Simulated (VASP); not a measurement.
All values below come from vdW-DF2, VASP's PBE PAW potentials (set 64) (plane waves; VASP).

Input for VASP

**KPOINTS**
```
K-points
0
gamma
 8 8 4
```

POSCAR:
```
ZrS2
1
    1.8899575518    -3.2735025282     0.0000000000
    1.8899575518     3.2735025282     0.0000000000
    0.0000000000     0.0000000000     6.0286112898
Zr S
1 2
Direct
  0.0000000000   0.0000000000   0.0000000000
  0.3333330000   0.6666670000   0.2406077011
  0.6666670000   0.3333330000   0.7593922989
```

INCAR:
```
SYSTEM = ZrS2
PREC = Accurate; ENCUT = 520; LREAL = .False.
LASPH = .True.
EDIFF = 1E-7; NELM = 100; ALGO = Normal
LMAXMIX = 4
ISMEAR = -5
GGA = ML; LUSE_VDW = .True.; AGGAC = 0.0
ZAB_VDW = -1.8867
ISIF = 2
LWAVE = .False.; LCHARG = .True.; LORBIT = 11
NEDOS = 601
LEFG = .True.
```

POTCAR, in this order: Zr_sv S (PBE.64 set). Program: vasp_std.

What VASP printed:

File OUTCAR:
```
 ion  position               nearest neighbor table
   1  0.000  0.000  0.000-   2 2.62   3 2.62   3 2.62   2 2.62   3 2.62   2 2.62
   2  0.333  0.667  0.241-   1 2.62   1 2.62   1 2.62
   3  0.667  0.333  0.759-   1 2.62   1 2.62   1 2.62
  LATTYP: Found a hexagonal cell.
 ALAT       =     3.7799151247
 C/A-ratio  =     1.5949065233
 Subroutine PRICEL returns:
 Original cell was already a primitive cell.
 Subroutine GETGRP returns: Found 12 space group operations
The static configuration has the point symmetry D_3d.
The dynamic configuration has the point symmetry D_3d.
 Subroutine INISYM returns: Found 12 space group operations
 Subroutine IBZKPT returns following result:
 Found     35 irreducible k-points:

 Following reciprocal coordinates:
            Coordinates               Weight
  0.000000  0.000000  0.000000      1.000000
  0.125000  0.000000  0.000000      6.000000
  0.250000  0.000000  0.000000      6.000000
  0.375000  0.000000  0.000000      6.000000
  0.500000  0.000000  0.000000      3.000000
  0.125000  0.125000  0.000000      6.000000
  0.250000  0.125000  0.000000     12.000000
...
```

OSZICAR:
```
       N       E                     dE             d eps       ncg     rms          rms(c)
DAV:   1     0.184551425762E+03    0.18455E+03   -0.12081E+04  1120   0.137E+03
DAV:   2    -0.730833091579E+01   -0.19186E+03   -0.19006E+03  1464   0.309E+02
DAV:   3    -0.177447057216E+02   -0.10436E+02   -0.10425E+02  2048   0.698E+01
DAV:   4    -0.179098212475E+02   -0.16512E+00   -0.16508E+00  1592   0.838E+00
DAV:   5    -0.179154093346E+02   -0.55881E-02   -0.55879E-02  1856   0.113E+00    0.138E+01
DAV:   6    -0.148779497146E+02    0.30375E+01   -0.14060E+01  1296   0.190E+01    0.743E+00
DAV:   7    -0.148823062115E+02   -0.43565E-02   -0.68196E-01  1736   0.520E+00    0.420E+00
DAV:   8    -0.148972260529E+02   -0.14920E-01   -0.12400E-01  1528   0.255E+00    0.677E-01
DAV:   9    -0.148998776858E+02   -0.26516E-02   -0.17625E-02  1640   0.855E-01    0.536E-01
DAV:  10    -0.149004271773E+02   -0.54949E-03   -0.16185E-03  1672   0.315E-01    0.211E-01
DAV:  11    -0.149005479481E+02   -0.12077E-03   -0.34317E-04  1392   0.145E-01    0.737E-02
DAV:  12    -0.149005902244E+02   -0.42276E-04   -0.84174E-05  1608   0.836E-02    0.314E-02
DAV:  13    -0.149005910685E+02   -0.84408E-06   -0.29585E-06  1536   0.145E-02    0.929E-03
DAV:  14    -0.149005913114E+02   -0.24290E-06   -0.15754E-06  1648   0.931E-03    0.465E-03
DAV:  15    -0.149005913340E+02   -0.22684E-07   -0.65049E-08  1080   0.224E-03
   1 F= -.14900591E+02 E0= -.14900591E+02  d E =0.000000E+00
```

**OUTCAR**
```
------------------------ aborting loop because EDIFF is reached ----------------------------------------
  FORCE on cell =-STRESS in cart. coord.  units (eV):
  Direction    XX          YY          ZZ          XY          YZ          ZX
  --------------------------------------------------------------------------------------
  Total       -0.0407086     -0.0407086      0.0355981      0.0000000      0.0000000      0.0000000
  in kB       -0.8743483     -0.8743483      0.7645850      0.0000000      0.0000000      0.0000000
  external PRESSURE =      -0.3280372 kB  Pullay stress =       0.0000000 kB
  volume of cell :       74.60
      direct lattice vectors                 reciprocal lattice vectors
     1.889957552 -3.273502528  0.000000000     0.264556206 -0.152741596  0.000000000
     1.889957552  3.273502528  0.000000000     0.264556206  0.152741596  0.000000000
     0.000000000  0.000000000  6.028611290     0.000000000  0.000000000  0.165875680
 POSITION                                       TOTAL-FORCE (eV/Angst)
 -----------------------------------------------------------------------------------
      0.00000      0.00000      0.00000         0.000000     -0.000000      0.000000
      1.88996      1.09117      1.45053        -0.000000      0.000000      0.006000
      1.88996     -1.09117      4.57808        -0.000000     -0.000000     -0.006000
 -----------------------------------------------------------------------------------
    total drift:                               -0.000000     -0.000000      0.000000
  FREE ENERGIE OF THE ION-ELECTRON SYSTEM (eV)
  ---------------------------------------------------
  free  energy   TOTEN  =       -14.9005913340 eV

  energy  without entropy=      -14.9005913340  energy(sigma->0) =      -14.90059133

 total charge

# of ion       s       p       d       tot
------------------------------------------
    1        2.162   6.003   1.368   9.533
    2        1.358   2.435   0.000   3.792
    3        1.358   2.435   0.000   3.792
--------------------------------------------------
tot          4.877  10.872   1.368  17.118

 Electric field gradients after diagonalization (V/A^2)
 (convention: |V_zz| > |V_xx| > |V_yy|)
----------------------------------------------------------------------
 ion       V_xx      V_yy      V_zz     asymmetry (V_yy - V_xx)/ V_zz
----------------------------------------------------------------------
   1       0.744     0.744    -1.488       0.000
   2       2.165     2.164    -4.329       0.000
   3       2.165     2.164    -4.329       0.000
```
(Selected blocks of OUTCAR.)

The compound is ZrS2 in the 1T layered structure. It was relaxed first, which changed the volume by +10 %.
